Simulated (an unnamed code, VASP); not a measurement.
# AlN in two plane-wave programs, part 2 of 2

Wanted: the spread between two codes on one cell, functional and k mesh. The cell is taken from a series of runs on this material, whose earlier steps may have relaxed, scaled, displaced or heated it; both programs get it as it stands.

VASP 6.6.1 and the unnamed code.

So far. Step 2 (unnamed code: single point, HSE06): The run ends at a pressure of -9.96 GPa, with forces up to 0.040 eV/Å.

### Step 3. VASP: single point, HSE06

Level of this step: HSE06; plane waves and PAW (Al, N) (VASP).

The same cell, functional, mesh and smearing now go to VASP, with its own data sets.

Lines of VASP's logs that name or quote its potential files are left out.

The run reads the wave functions of an earlier VASP run, which isn't shown here.

File INCAR:

```
SYSTEM = AlN
PREC = Accurate
ENCUT = 520
EDIFF = 1E-06
NELM = 100
ISMEAR = -1
SIGMA = 0.02
LREAL = .FALSE.
ALGO = Normal
LHFCALC = .TRUE.
AEXX = 0.25
GGA = PE
HFSCREEN = 0.208
LASPH = .TRUE.
NBANDS = 14
PRECFOCK = Fast
LORBIT = 11
LWAVE = .FALSE.
LCHARG = .FALSE.
KPAR = 8
ISIF = 2
```

File POSCAR:

```
AlN
1.0
    3.2068823400      0.0000000000      0.0000000000
   -1.6034411700      2.7772415734      0.0000000000
    0.0000000000      0.0000000000      4.8830617362
Al N
2 2
Direct
    0.3333333333      0.6666666667      0.0056791640
    0.6666666667      0.3333333333      0.5056791640
    0.6666666667      0.3333333333      0.1142588360
    0.3333333333      0.6666666667      0.6142588360
```

File KPOINTS:

```
Automatic mesh
0
Gamma
7 7 4
0 0 0
```

Potentials, in the order of the species: Al and N (PBE family, release 64).

Command:

```bash
> mpirun -np 8 vasp_std
```

Numbers of over 12 decimals in the logs are rounded to 6 here.

The log of the run:

```text
[banner, memory and clock lines left out]
running    8 mpi-ranks, on    1 nodes
 distrk:  each k-point on    1 cores,    8 groups
 distr:  one band on    1 cores,    1 groups

 POSCAR found type information on POSCAR AlN
 POSCAR found :  2 types and       4 ions
|                                                                             |
|           W    W    AA    RRRRR   N    N  II  N    N   GGGG   !!!           |
|           W    W   A  A   R    R  NN   N  II  NN   N  G    G  !!!           |
|           W    W  A    A  R    R  N N  N  II  N N  N  G       !!!           |
|           W WW W  AAAAAA  RRRRR   N  N N  II  N  N N  G  GGG   !            |
|           WW  WW  A    A  R   R   N   NN  II  N   NN  G    G                |
|           W    W  A    A  R    R  N    N  II  N    N   GGGG   !!!           |
|                                                                             |
|     For optimal performance we recommend to set                             |
|       NCORE = 2 up to number-of-cores-per-socket                            |
|     NCORE specifies how many cores store one orbital (NPAR=cpu/NCORE).      |
|     This setting can greatly improve the performance of VASP for DFT.       |
|     The default, NCORE=1 might be grossly inefficient on modern             |
|     multi-core architectures or massively parallel machines. Do your        |
|     Unfortunately you need to use the default for GW and RPA                |
|     calculations (for HF NCORE is supported but not extensively tested      |
|     yet).                                                                   |
|                                                                             |

 LDA part: xc-table for (Slater+PW92), standard interpolation
 found WAVECAR, reading the header
 POSCAR, INCAR and KPOINTS ok, starting setup
 FFT: planning ... GRIDC
 FFT: planning ... GRID_SOFT
 FFT: planning ... GRID
 reading WAVECAR
 the WAVECAR file was read successfully
 initial charge from wavefunction
 entering main loop
       N       E                     dE             d eps       ncg     rms          rms(c)
DAV:   1    -0.347625214527E+02   -0.34763E+02   -0.92296E-01   956   0.670E+00    0.121E+01
DAV:   2    -0.347684194384E+02   -0.58980E-02   -0.13491E-02   858   0.916E-01    0.791E+00
DAV:   3    -0.347672245947E+02    0.11948E-02   -0.34133E-04   852   0.175E-01    0.474E+00
DAV:   4    -0.347667872788E+02    0.43732E-03   -0.14290E-04   870   0.881E-02    0.280E+00
DAV:   5    -0.347666503270E+02    0.13695E-03   -0.38497E-05   888   0.478E-02    0.162E+00
DAV:   6    -0.347666035197E+02    0.46807E-04   -0.11162E-05   894   0.300E-02    0.932E-01
DAV:   7    -0.347665882473E+02    0.15272E-04   -0.42656E-06   846   0.190E-02    0.537E-01
DAV:   8    -0.347665835183E+02    0.47290E-05   -0.12263E-06   546   0.107E-02    0.315E-01
DAV:   9    -0.347665819703E+02    0.15480E-05   -0.75416E-07   546   0.803E-03    0.179E-01
DAV:  10    -0.347665817393E+02    0.23105E-06   -0.26004E-07   498   0.452E-03
   1 F= -.34766582E+02 E0= -.34766582E+02  d E =-.210711E-12
```

Parts of OUTCAR (step 3):

```text
ion  position               nearest neighbor table
   1  0.333  0.667  0.006-   4 1.91   3 1.93   3 1.93   3 1.93   2 3.06   2 3.06   2 3.06   2 3.06
                             2 3.06   2 3.06
   2  0.667  0.333  0.506-   3 1.91   4 1.93   4 1.93   4 1.93   1 3.06   1 3.06   1 3.06   1 3.06
                             1 3.06   1 3.06
   3  0.667  0.333  0.114-   2 1.91   1 1.93   1 1.93   1 1.93
   4  0.333  0.667  0.614-   1 1.91   2 1.93   2 1.93   2 1.93

  LATTYP: Found a hexagonal cell.
 ALAT       =     3.2068823400
 C/A-ratio  =     1.5226819130

 Subroutine GETGRP returns: Found 12 space group operations
 (whereof  6 operations were pure point group operations)

The static configuration has the point symmetry C_3v.
 The point group associated with its full space group is C_6v.

 Found     24 irreducible k-points:

   k-points           NKPTS =     24   k-points in BZ     NKDIM =    196   number of bands    NBANDS=     14

   dimension x,y,z NGX =    24 NGY =   24 NGZ =   36
   dimension x,y,z NGXF=    48 NGYF=   48 NGZF=   72

   ENCUT  =  520.0 eV  38.22 Ry    6.18 a.u.   5.96  5.96  9.08*2*pi/ulx,y,z

   NELECT =      16.0000    total number of electrons

 k-points in reciprocal lattice and weights: Automatic mesh
   0.00000000  0.00000000  0.00000000       0.005
   0.14285714  0.00000000  0.00000000       0.031
   0.28571429  0.00000000  0.00000000       0.031
   0.42857143  0.00000000  0.00000000       0.031
   0.14285714  0.14285714  0.00000000       0.031
   0.28571429  0.14285714  0.00000000       0.061
   0.42857143  0.14285714  0.00000000       0.031
   0.28571429  0.28571429  0.00000000       0.031
   0.00000000  0.00000000  0.25000000       0.010
[...]
0.42857143  0.14285714  0.50000000       0.031
   0.28571429  0.28571429  0.50000000       0.031

  exchange ACFDT corr.  =         0.00000000  see jH, gK, PRB 81, 115126

 average (electrostatic) potential at core
       1 -68.3112       2 -68.3112       3 -55.3465       4 -55.3465

 E-fermi :   5.6513

 k-point     1 :       0.0000    0.0000    0.0000
  band No.  band energies     occupation
    ...
      4       3.6965      2.00000
      5       3.6966      2.00000
      6       4.5736      2.00000
      7       4.5736      2.00000
      8       5.1731      2.00000
      9      10.0605      0.00000
     10      12.1794      0.00000
     11      16.8421      0.00000
     12      16.8421      0.00000
     13      17.3385      0.00000
    ...

 k-point     2 :       0.1429    0.0000    0.0000
  band No.  band energies     occupation
    ...
      4       2.6180      2.00000
      5       3.3790      2.00000
      6       3.5575      2.00000
      7       4.5348      2.00000
      8       4.9952      2.00000
      9      11.1456      0.00000
     10      13.1003      0.00000
     11      15.6300      0.00000
     12      16.2067      0.00000
     13      17.5780      0.00000
    ...

 k-point     3 :       0.2857    0.0000    0.0000
  band No.  band energies     occupation
    ...
      4       0.6636      2.00000
      5       1.9185      2.00000
      6       2.8221      2.00000
      7       4.3518      2.00000
      8       4.3808      2.00000
      9      12.2601      0.00000
     10      13.3122      0.00000
     11      14.2251      0.00000
     12      16.1387      0.00000
     13      17.6279      0.00000
    ...

  Total       -3.9023133     -3.9023133     -0.3818917      0.0000000     -0.0000000      0.0000000
  in kB     -143.7619048   -143.7619048    -14.0689588      0.0000000     -0.0000000      0.0000000
  external PRESSURE =    -100.5309228 kB  Pullay stress =       0.0000000 kB

  energy-cutoff  :      520.00
  volume of cell :       43.49
      direct lattice vectors                 reciprocal lattice vectors
     3.206882340  0.000000000  0.000000000     0.311829339  0.180034753  0.000000000
    -1.603441170  2.777241573  0.000000000     0.000000000  0.360069506  0.000000000
     0.000000000  0.000000000  4.883061736     0.000000000  0.000000000  0.204789547

 POSITION                                       TOTAL-FORCE (eV/Angst)
 -----------------------------------------------------------------------------------
     -0.00000      1.85149      0.02773        -0.000000     -0.000000     -0.044187
      1.60344      0.92575      2.46926         0.000000      0.000000     -0.044187
      1.60344      0.92575      0.55793        -0.000000      0.000000      0.044187
     -0.00000      1.85149      2.99946        -0.000000     -0.000000      0.044187
 -----------------------------------------------------------------------------------
    total drift:                                0.000000     -0.000000     -0.000181

  FREE ENERGIE OF THE ION-ELECTRON SYSTEM (eV)
  ---------------------------------------------------
  free  energy   TOTEN  =       -34.7665817393 eV

  energy  without entropy=      -34.7665817393  energy(sigma->0) =      -34.76658174

 total charge
# of ion       s       p       d       tot
------------------------------------------
    1        0.410   0.430   0.000   0.840
    2        0.410   0.430   0.000   0.840
    3        1.220   2.618   0.000   3.838
    4        1.220   2.618   0.000   3.838
--------------------------------------------------
tot          3.260   6.096   0.000   9.355

[... 3 further parts left out ...]
```

The run ends at a pressure of -10.05 GPa, with forces up to 0.044 eV/Å.

### Step 4. Comparison

Known differences besides the potentials themselves: exact exchange at q = 0 is treated differently, which shows on coarse meshes; VASP keeps PBE cores, the unnamed code makes them for the functional; the cutoff is 600 eV in the unnamed code and 520 eV in VASP; VASP takes a coarser grid for exact exchange (PRECFOCK = Fast). Total energies have different zeros and are not compared.

The two programs side by side:

| quantity | unnamed code | VASP | difference |
| --- | --- | --- | --- |
| pressure (GPa) | -9.96 | -10.05 | +0.10 |
| gap on the k mesh (eV) | 4.898 | 4.887 | +0.011 |

Forces (eV/Å; atoms numbered as in POSCAR):

| atom | unnamed code x, y, z | VASP x, y, z |
| --- | --- | --- |
| Al1 | 0.000, 0.000, -0.040 | 0.000, 0.000, -0.044 |
| Al2 | 0.000, 0.000, -0.040 | 0.000, 0.000, -0.044 |
| N3 | 0.000, 0.000, 0.040 | 0.000, 0.000, 0.044 |
| N4 | 0.000, 0.000, 0.040 | 0.000, 0.000, 0.044 |

The forces differ by 2.6 meV/Å r.m.s., which is 10.1 % of the r.m.s. force of 0.026 eV/Å (both taken over all components). A gap on the mesh is an upper bound, since the band edges may lie between its points.

### Step 5. Summary of results

| Quantity | Value |
| --- | --- |
| difference in gap on the k mesh (single point, HSE06) | 0.011 eV |

What this shows: The difference in gap on the k mesh is 0.011 eV (single point, HSE06), within the 0.08 eV picked in this series as the mark of a large difference. Such differences can come from data sets, numerical settings and the points named under the comparisons, not from the functional's error against experiment.

[Lines on the potential files, build, host, timing and source positions are cut from VASP's logs without a mark.]

[Logs are printed without paths, hosts, clocks, repeated set-up lines and the standing remarks that a program may print on its own settings, such as how far it seeks lower states.]

[Hosts, paths, dates, database ids (printed as entryN), source tags and the programs' standing remarks are cut or masked in the printed files.]

[VASP runs that did not converge can be left out without a line of their own.]
